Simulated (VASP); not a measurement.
VASP runs on Fe (bcc) share one base input (PBE GGA, plane waves, VASP's PBE PAW potentials (set 64)) and change the settings named in each case.

### POSCAR
```
Fe
1
   -1.4206770000     1.4008470000     1.4736410000
    1.4206770000    -1.4008470000     1.4736410000
    1.4206770000     1.4008470000    -1.4736410000
Fe
1
Direct
  0.0000000000   0.0000000000   0.0000000000
```

**INCAR**
```
# general
SYSTEM  = Fe
PREC    = Accurate
ENCUT   = 400
LREAL   = .FALSE.
LASPH   = .TRUE.   # aspherical one-centre terms

# electronic loop
EDIFF   = 1E-6   # SCF stop (eV)
NELM    = 100
ALGO    = Normal   # blocked Davidson
LMAXMIX = 4   # l cut-off of mixed one-centre charges

# smearing
ISMEAR  = 1
SIGMA   = 0.1

# functional
GGA     = PE   # PBE

# spin
ISPIN   = 2   # spin-polarised
MAGMOM  = 2.5

# ions
ISIF    = 2

# output
LWAVE   = .FALSE.
LCHARG  = .FALSE.
LORBIT  = 10
```

### KPOINTS
```
Automatic mesh
0
Gamma
  16 16 16
```

POTCAR, in this order: Fe (PBE.64 set). Program: vasp_std.

```
change                             E(σ→0) (eV/atom)  pressure (GPa)  moment (μB)  −TS (eV)
---------------------------------  ----------------  --------------  -----------  --------
base run                                    -8.2283           -5.74         2.27    0.0001
ISPIN = 1, the spin start removed           -7.6720          -24.34            -   -0.0008
MAGMOM = 0                                  -7.6720          -24.25         0.00   -0.0008
MAGMOM = 0.5                                -8.2283           -5.72         2.27    0.0001
MAGMOM = 4.5                                -8.2283           -5.73         2.27    0.0001
NUPDOWN = 0                                 -7.6720          -24.24         0.00   -0.0008
NUPDOWN = 1                                     ___             ___         1.00    0.0009
NUPDOWN = 2                                     ___             ___         2.00   -0.0004
```

Task: What belongs in the gaps?

Result: 
- NUPDOWN = 2, E(σ→0) (eV/atom): -8.2063
- NUPDOWN = 2, pressure (GPa): -10.31
- NUPDOWN = 1, E(σ→0) (eV/atom): -7.8939
- NUPDOWN = 1, pressure (GPa): -19.87

Left out are runs that ran out of time, are held back, or changed the cell or the kind of run, fixed moments of cells without a moment, rows past the twelfth, gaps on odd meshes, pressures of charged cells and columns that move by less than the noise.

The compound is Fe in the bcc structure. The cell was not relaxed at this level, it is distorted from the ideal structure.
